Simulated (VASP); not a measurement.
# K3SrSCl3 (P4/mmm) in VASP: notebook, part 2 of 2

VASP 6.6.1.

## (3) Relaxation of cell and atoms, PBEsol

This run uses another cell than the first one, of 30.12 Å³/atom.

The input, INCAR:

```
ALGO = Normal ; EDIFF = 1E-6
EDIFFG = -0.005 ; ENCUT = 600
GGA = PS ; IBRION = 2
ISIF = 3 ; ISMEAR = 0
LASPH = True ; LCHARG = False
LREAL = False ; LWAVE = False
NELM = 100 ; NSW = 100
PREC = Accurate ; SIGMA = 0.02
```

The input, KPOINTS:

```
k-points
0
Gamma
  4 4 2
```

The input, POSCAR:

```
K3SrSCl3
1.0
    3.1112500000      3.1112500000      0.0000000000
   -3.1112500000      3.1112500000      0.0000000000
    0.0000000000      0.0000000000     12.4450000000
Cl K S Sr
3 3 1 1
Direct
    0.5000000000      0.5000000000      0.0000000000
    1.0000000000      0.0000000000      0.2500000000
    0.5000000000      0.5000000000      0.5000000000
    0.0000000000      0.0000000000      0.0000000000
    0.5000000000      0.5000000000      0.2500000000
    0.0000000000      0.0000000000      0.5000000000
    1.0000000000      0.0000000000      0.7500000000
    0.5000000000      0.5000000000      0.7500000000
```

Potentials or basis: VASP PAW PBE potentials, release 64 (Cl, K_sv, S, Sr_sv).

Command:

```console
$ cat potpaw_PBE.64/Cl/POTCAR potpaw_PBE.64/K_sv/POTCAR potpaw_PBE.64/S/POTCAR potpaw_PBE.64/Sr_sv/POTCAR > POTCAR
$ mpirun -np 1 vasp_std > vasp.out
```

OUTCAR:

```text
EDIFF = 1E-6
   EDIFFG = -0.005
   ENCUT = 600
   GGA = PS
   IBRION = 2
   ISIF = 3
   ISMEAR = 0
   LASPH = True
   LREAL = False
   NELM = 100
   NSW = 100
   PREC = Accurate

 ion  position               nearest neighbor table
   1  0.500  0.500  0.000-   4 3.11   5 3.11   8 3.11   4 3.11   4 3.11   4 3.11
   2  0.000  0.000  0.250-   4 3.11   5 3.11   6 3.11   5 3.11   5 3.11   5 3.11
   3  0.500  0.500  0.500-   5 3.11   6 3.11   8 3.11   6 3.11   6 3.11   6 3.11
   4  0.000  0.000  0.000-   1 3.11   2 3.11   7 3.11   1 3.11   1 3.11   1 3.11   8 4.40   8 4.40
                             8 4.40   8 4.40
   5  0.500  0.500  0.250-   1 3.11   2 3.11   3 3.11   2 3.11   2 3.11   2 3.11
   6  0.000  0.000  0.500-   2 3.11   3 3.11   7 3.11   3 3.11   3 3.11   3 3.11   8 4.40   8 4.40
                             8 4.40   8 4.40
   7  0.000  0.000  0.750-   4 3.11   6 3.11   8 3.11   8 3.11   8 3.11   8 3.11
   8  0.500  0.500  0.750-   1 3.11   3 3.11   7 3.11   7 3.11   7 3.11   7 3.11   6 4.40   6 4.40
                             4 4.40   6 4.40   4 4.40   4 4.40   6 4.40   4 4.40

  LATTYP: Found a simple tetragonal cell.
 ALAT       =     4.3999719459
 C/A-ratio  =     2.8284271247

  Lattice vectors:

 A1 = (   3.1112500000,   3.1112500000,   0.0000000000)
 A2 = (  -3.1112500000,   3.1112500000,   0.0000000000)
 A3 = (   0.0000000000,   0.0000000000,  12.4450000000)

Analysis of symmetry for initial positions (statically):
=====================================================================
 Subroutine PRICEL returns:
 Original cell was already a primitive cell.

 Routine SETGRP: Setting up the symmetry group for a
 simple tetragonal supercell.

 Subroutine GETGRP returns: Found 16 space group operations
 (whereof  8 operations were pure point group operations)
 out of a pool of 16 trial point group operations.

The static configuration has the point symmetry C_4v.
 The point group associated with its full space group is D_4h.

Analysis of symmetry for dynamics (positions and initial velocities):
=====================================================================
 Subroutine PRICEL returns:
 Original cell was already a primitive cell.

[... 133 lines left out ...]
   LHFCALC =     F    Hartree Fock is set to
   AEXX    =    0.0000 exact exchange contribution
   IVDW    =     0    specifies the selected vdW correction
   LEPSILON=     F    determine dielectric tensor
   LRPA    =     F    only Hartree local field effects (RPA)
 conjugate gradient relaxation of ions
 non-spin polarized calculation
 Gauss-broadening in eV      SIGMA  =   0.02
  energy-cutoff  :      600.00
  volume of cell :      240.93
 maximum number of plane-waves:      8073
 NGX is ok and might be reduce to    36
   NGX = 17   NGY = 17   NGZ = 49

--------------------------------------- Ionic step        1  -------------------------------------------

 number of electron      63.9999998 magnetization

 Free energy of the ion-electron system (eV)
  ---------------------------------------------------
  ext. energy  EPLUGINS =         0.00000000
  ---------------------------------------------------
  free energy    TOTEN  =       -31.22631050 eV

  energy without entropy =      -31.22631050  energy(sigma->0) =      -31.22631050

------------------------ aborting loop because EDIFF is reached ----------------------------------------

  FORCE on cell =-STRESS in cart. coord.  units (eV):
  Direction    XX          YY          ZZ          XY          YZ          ZX
  --------------------------------------------------------------------------------------
  -------------------------------------------------------------------------------------
  Total       -2.0144994     -2.0144994     -0.7984778      0.0000000     -0.0000000      0.0000000
  in kB      -13.3962430    -13.3962430     -5.3098068      0.0000000     -0.0000000      0.0000000
  external PRESSURE =     -10.7007643 kB  Pullay stress =       0.0000000 kB
[... 107 lines left out ...]
  FREE ENERGIE OF THE ION-ELECTRON SYSTEM (eV)
  ---------------------------------------------------
  free  energy   TOTEN  =       -31.2722340228 eV

  energy  without entropy=      -31.2722340228  energy(sigma->0) =      -31.27223402

[... ionic steps 4 to 11 ...]

--------------------------------------- Ionic step       12  -------------------------------------------

 number of electron      64.0000006 magnetization

------------------------ aborting loop because EDIFF is reached ----------------------------------------
[... 79 lines left out ...]
--------------------------------------- Ionic step       14  -------------------------------------------

 number of electron      64.0000005 magnetization

 Free energy of the ion-electron system (eV)
  ---------------------------------------------------
  ext. energy  EPLUGINS =         0.00000000
  ---------------------------------------------------
  free energy    TOTEN  =       -31.28443978 eV

  energy without entropy =      -31.28443978  energy(sigma->0) =      -31.28443978

 E-fermi :   0.9833     XC(G=0):  -8.2507

 val. band max:        0.8587216906   @ k =   0.0000   0.0000   0.0000
 cond. band min:       3.8240127278   @ k =   0.0000   0.0000   0.0000
 fundamental gap:      2.9652910373
 Fermi energy:         0.9832631743

 k-point     1 :       0.0000    0.0000    0.0000
  band No.  band energies     occupation
      1     -32.9558      2.00000
      2     -28.4994      2.00000
      3     -28.0363      2.00000
      4     -28.0363      2.00000
      5     -15.2114      2.00000
      6     -14.9153      2.00000
[... 516 lines left out ...]
  FREE ENERGIE OF THE ION-ELECTRON SYSTEM (eV)
  ---------------------------------------------------
  free  energy   TOTEN  =       -31.2844397774 eV

  energy  without entropy=      -31.2844397774  energy(sigma->0) =      -31.28443978

 reached required accuracy - stopping structural energy minimisation
```

OSZICAR:

```text
N       E                     dE             d eps       ncg     rms          rms(c)
DAV:   1     0.531189404822E+03    0.53119E+03   -0.31615E+04   912   0.167E+03
DAV:   2     0.145914644254E+02   -0.51660E+03   -0.50129E+03  1172   0.388E+02
[... 132 lines left out ...]
DAV:   1    -0.312850570001E+02   -0.64923E-03   -0.22484E-02  1014   0.823E-01    0.168E-01
DAV:   2    -0.312845557476E+02    0.50125E-03   -0.15587E-03  1026   0.213E-01    0.626E-02
DAV:   3    -0.312844375582E+02    0.11819E-03   -0.23722E-04  1078   0.846E-02    0.466E-02
DAV:   4    -0.312844322400E+02    0.53182E-05   -0.48910E-05  1514   0.264E-02    0.270E-02
DAV:   5    -0.312844369969E+02   -0.47569E-05   -0.93268E-06  1336   0.109E-02    0.814E-03
DAV:   6    -0.312844390928E+02   -0.20958E-05   -0.16280E-06   784   0.572E-03    0.224E-03
DAV:   7    -0.312844397774E+02   -0.68465E-06   -0.57240E-07   576   0.336E-03
  14 F= -.31284440E+02 E0= -.31284440E+02  d E =-.685207E-04
```

CONTCAR:

```text
K3SrSCl3
   1.00000000000000
     3.0538925604059743    3.0538925604059743   -0.0000000000000000
    -3.0538925604059743    3.0538925604059743    0.0000000000000000
    -0.0000000000000000   -0.0000000000000000   12.4427918468346306
  Cl              K               S               Sr
     3     3     1     1
Direct
     0.5000000000000000    0.5000000000000000    0.9932655453204130
     0.0000000000000000    0.0000000000000000    0.2500000000000000
     0.5000000000000000    0.5000000000000000    0.5067344546795870
     0.0000000000000000    0.0000000000000000    0.9970486071029754
     0.5000000000000000    0.5000000000000000    0.2500000000000000
     0.0000000000000000    0.0000000000000000    0.5029513928970246
     0.0000000000000000    0.0000000000000000    0.7500000000000000
     0.5000000000000000    0.5000000000000000    0.7500000000000000

  0.00000000E+00  0.00000000E+00  0.00000000E+00
  0.00000000E+00  0.00000000E+00  0.00000000E+00
  0.00000000E+00  0.00000000E+00  0.00000000E+00
  0.00000000E+00  0.00000000E+00  0.00000000E+00
  0.00000000E+00  0.00000000E+00  0.00000000E+00
  0.00000000E+00  0.00000000E+00  0.00000000E+00
  0.00000000E+00  0.00000000E+00  0.00000000E+00
  0.00000000E+00  0.00000000E+00  0.00000000E+00
```

Run time: 13 min. Hardware: 1 thread of Intel Xeon Platinum 8488C (Sapphire Rapids), shared host; peak memory 0.46 GiB.

Results:

```yaml
Free_energy: -31.2844 eV
Relaxed_volume: 29.01 Å³/atom
Relaxed_cell: a = 4.319 Å, b = 4.319 Å, c = 12.443 Å, α = 90.00°, β = 90.00°, γ = 90.00°
Space_group_after_relaxing_to_0.1_Å: P4/mmm (No. 123)
Energy_gained_by_relaxing: 7.3 meV/atom
Ionic_steps: 14
Pressure_after_relaxing: 0.0 GPa
Band_gap_on_the_k_mesh: 2.97 eV
```

Step by step:
| step | energy change (eV) | largest force (eV/Å) | pressure (GPa) | volume (Å³) |
| --- | --- | --- | --- | --- |
| 1 | 0.0000 | 0.2152 | -1.07 | 240.93 |
| 2 | -0.0398 | 0.1761 | -0.35 | 233.98 |
| 3 | -0.0459 | 0.1522 | 0.14 | 229.94 |
| 4 | -0.0459 | 0.1531 | 0.11 | 230.17 |
| 5 | -0.0490 | 0.1305 | 0.08 | 230.49 |
| 6 | -0.0544 | 0.0641 | 0.01 | 231.47 |
| 7 | -0.0550 | 0.0625 | -0.02 | 231.92 |
| 8 | -0.0572 | 0.0477 | -0.02 | 231.95 |
| 9 | -0.0574 | 0.0312 | -0.01 | 231.98 |
| 10 | -0.0576 | 0.0384 | -0.01 | 231.97 |
| 11 | -0.0579 | 0.0201 | 0.02 | 231.82 |
| 12 | -0.0581 | 0.0038 | 0.05 | 231.67 |
| 13 | -0.0581 | 0.0039 | -0.03 | 232.38 |
| 14 | -0.0581 | 0.0011 | 0.00 | 232.09 |

Final structure:
```yaml
crystal:
  lattice:
    - [3.05389, 3.05389, 0.00000]
    - [-3.05389, 3.05389, 0.00000]
    - [0.00000, 0.00000, 12.44279]
  atoms:
    - { symbol: Cl, position: [0.50000, 0.50000, 0.99327] }
    - { symbol: Cl, position: [0.00000, 0.00000, 0.25000] }
    - { symbol: Cl, position: [0.50000, 0.50000, 0.50673] }
    - { symbol: K, position: [0.00000, 0.00000, 0.99705] }
    - { symbol: K, position: [0.50000, 0.50000, 0.25000] }
    - { symbol: K, position: [0.00000, 0.00000, 0.50295] }
    - { symbol: S, position: [0.00000, 0.00000, 0.75000] }
    - { symbol: Sr, position: [0.50000, 0.50000, 0.75000] }
```

Caveat: the PAW data sets were made with another functional, which shifts forces and pressure a little.
